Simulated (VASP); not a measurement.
The system is BeCdO2.

```
CELL_PARAMETERS angstrom
1.82429 1.05325 4.60005
-1.82429 1.05325 4.60005
0.00000 -2.10651 4.60005
ATOMIC_POSITIONS crystal
Be 0.00000 0.00000 0.00000
Cd 0.50000 0.50000 0.50000
O 0.08197 0.08197 0.08197
O 0.91803 0.91803 0.91803
```

The cell was built by a generator and needn't be a form met in nature.

| Property | Result |
| --- | --- |
| Program | VASP 6.6.1 |
| Task | relaxation of cell and atoms |
| Functional | PBE |
| Potentials or basis | VASP PAW PBE potentials, release 64 (Be, Cd, O) |
| Cutoff | 520 eV |
| k mesh | 5 × 5 × 5 |
| Occupations | gaussian, width 0.15 eV |
| Spin | no spin polarisation |

At the start: pressure 46.8 GPa; volume 13.26 Å³/atom.

Q: How do energy, volume and symmetry change on relaxing?

A: Over 24 steps the energy falls by 1335.8 meV/atom and the volume is 14.01 Å³/atom (+5.7 %); space group R-3m (No. 166, to 0.05 Å).

The path:
```tsv
step	energy change (eV)	largest force (eV/Å)	pressure (GPa)	volume (Å³)
1	0.0000	22.4823	46.85	53.03
2	8.8611	0.1065	-0.80	81.13
3	7.0013	1.5648	1.92	76.56
4	5.6433	3.2364	1.34	73.29
5	0.7998	5.9005	-0.97	63.37
6	-2.7987	6.2335	-3.26	58.25
7	-4.3140	4.6672	0.38	55.66
8	-4.7737	2.9810	4.01	54.35
9	-4.8786	1.8322	7.17	53.69
10	-4.8911	1.1594	8.43	53.37
11	-4.8912	1.1603	8.53	53.38
12	-4.8880	1.4909	7.75	53.54
13	-4.8911	1.2248	8.38	53.39
14	-5.1165	1.0171	-1.90	58.02
15	-5.1252	1.0104	-1.54	58.63
16	-5.1307	0.9851	-3.18	59.86
17	-5.2103	0.3947	-1.19	59.24
18	-5.2117	0.6099	-0.96	59.16
19	-5.2679	0.5037	-1.02	58.62
20	-5.3361	0.2998	-1.03	57.21
21	-5.3373	0.2966	-1.16	56.98
22	-5.3424	0.0650	-0.91	56.64
23	-5.3432	0.1056	-0.61	56.39
24	-5.3434	0.0098	0.19	56.05
```

Final structure:
```xyz
4
Lattice="1.7599 1.0161 5.2243 -1.7599 1.0161 5.2243 0.0000 -2.0322 5.2243" Properties=species:S:1:pos:R:3 pbc="T T T"
Be    0.0000    0.0000    0.0000
Cd    0.0000    0.0000    7.8365
O     0.0000    0.0000    1.4368
O     0.0000    0.0000   14.2361
```

Caveat: the relaxation stopped at a loose force limit of 0.08 eV/Å, so its end isn't a converged minimum.

The PBE cell relaxation behind this (4 atoms in its input) took 2 min of wall time on one MPI rank of Intel Xeon Platinum 8488C (Sapphire Rapids). Command: `mpirun -np 1 vasp_std > vasp.out`. The host was shared, so the time is rough.
